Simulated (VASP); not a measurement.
Method: LDA (Ceperley-Alder, Perdew-Zunger), VASP's LDA PAW potentials (set 64) (plane waves; VASP).

VASP input:

File POSCAR:
```
Co
1
    2.4245294937    -0.0000000000     0.0000000000
   -1.2122647468     2.0997043239    -0.0000000000
   -0.0000000000     0.0000000000     3.9083913856
Co
2
Direct
  0.3333330000   0.6666670000   0.2500000000
  0.6666670000   0.3333330000   0.7500000000
```

**INCAR**
```
# general
SYSTEM  = Co
PREC    = Accurate
ENCUT   = 400
LREAL   = .FALSE.
LASPH   = .TRUE.
ICHARG  = 11

# electronic loop
EDIFF   = 1E-7
NELM    = 100
ALGO    = Normal
LMAXMIX = 4

# smearing
ISMEAR  = 0
SIGMA   = 0.05

# spin
ISPIN   = 2

# output
LWAVE   = .FALSE.
LCHARG  = .FALSE.
LORBIT  = 11
```

KPOINTS:
```
k-points along high-symmetry lines
10
Line-mode
Reciprocal
  0.000000   0.000000   0.000000 ! GAMMA
  0.500000   0.000000   0.000000 ! M

  0.500000   0.000000   0.000000 ! M
  0.333333   0.333333   0.000000 ! K

  0.333333   0.333333   0.000000 ! K
  0.000000   0.000000   0.000000 ! GAMMA

  0.000000   0.000000   0.000000 ! GAMMA
  0.000000   0.000000   0.500000 ! A

  0.000000   0.000000   0.500000 ! A
  0.500000   0.000000   0.500000 ! L

  0.500000   0.000000   0.500000 ! L
  0.333333   0.333333   0.500000 ! H

  0.333333   0.333333   0.500000 ! H
  0.000000   0.000000   0.500000 ! A

  0.500000   0.000000   0.500000 ! L
  0.500000   0.000000   0.000000 ! M

  0.333333   0.333333   0.500000 ! H
  0.333333   0.333333   0.000000 ! K
```

POTCAR, in this order: Co (LDA.64 set). Program: vasp_std. Read from the step before: CHGCAR. The INCAR's line for the spin-polarised start is left out here.

Output of the run:

### OSZICAR
```
       N       E                     dE             d eps       ncg     rms          rms(c)
DAV:   1     0.664383047318E+02    0.66438E+02   -0.72755E+03  5575   0.139E+03
DAV:   2    -0.145360091717E+02   -0.80974E+02   -0.74817E+02  5428   0.236E+02
DAV:   3    -0.164227075427E+02   -0.18867E+01   -0.18392E+01  6604   0.492E+01
DAV:   4    -0.164575951943E+02   -0.34888E-01   -0.34879E-01  8129   0.504E+00
DAV:   5    -0.164577807447E+02   -0.18555E-03   -0.18555E-03  6737   0.387E-01
DAV:   6    -0.164577872124E+02   -0.64678E-05   -0.64669E-05  8170   0.437E-02
DAV:   7    -0.164577872394E+02   -0.26951E-07   -0.26779E-07  5657   0.367E-03
   1 F= -.16457787E+02 E0= -.16455833E+02  d E =-.390841E-02  mag=     2.9528
```

### OUTCAR
```



 magnetization (x)

# of ion       s       p       d       tot
------------------------------------------
    1       -0.012  -0.027   1.537   1.497
    2       -0.012  -0.027   1.537   1.497
--------------------------------------------------
tot         -0.025  -0.055   3.074   2.994
```
(Selected blocks of OUTCAR.)

File OUTCAR:
```
 val. band max:       11.0170537605   @ k =   0.5000   0.0000   0.0000

 cond. band min:      11.0676189011   @ k =   0.0000   0.0000   0.1667



 spin component 1

 k-point     1 :       0.0000    0.0000    0.0000
  band No.  band energies     occupation
      1       1.7839      1.00000
      2       5.7233      1.00000
      3       8.6259      1.00000
      4       8.6371      1.00000
      5       8.6371      1.00000
      6       9.0092      1.00000
      7       9.0092      1.00000
      8       9.4086      1.00000
      9       9.4086      1.00000
     10      10.7029      1.00000
     11      10.7029      1.00000
     12      11.1315      0.00113
     13      18.5067      0.00000
     14      33.8717      0.00000
     15      37.2275      0.00000

 k-point     2 :       0.0556    0.0000    0.0000
  band No.  band energies     occupation
      1       1.8998      1.00000
      2       5.7962      1.00000
      3       8.4607      1.00000
      4       8.6959      1.00000
      5       8.7844      1.00000
      6       8.9796      1.00000
      7       9.0609      1.00000
      8       9.3423      1.00000
      9       9.3703      1.00000
     10      10.0416      1.00000
     11      10.7202      1.00000
     12      11.9322      0.00000
     13      18.5209      0.00000
     14      33.2221      0.00000
     15      35.3518      0.00000

 k-point     3 :       0.1111    0.0000    0.0000
  band No.  band energies     occupation
      1       2.2417      1.00000
      2       5.9996      1.00000
      3       8.2564      1.00000
      4       8.8606      1.00000
      5       8.8669      1.00000
      6       8.9861      1.00000
      7       8.9899      1.00000
      8       9.2119      1.00000
      9       9.2662      1.00000
     10       9.5368      1.00000
     11      10.7637      1.00000
     12      13.0130      0.00000
     13      18.5678      0.00000
     14      31.1086      0.00000
...
```

The density is held fixed in this step, so its total energy and stress have no physical meaning. The occupations and moments are sums over the path's k-points only, not over a full mesh. Co is a metal here: the "val. band max" and "cond. band min" are just the levels nearest the Fermi level among the sampled k-points, and their distance isn't a band gap. The run has a spin-polarised start.

The structure comes from a computed database's Co entry (P6_3/mmc); how it stands against other phases isn't given here. It was relaxed first, which changed the volume by -7 %.
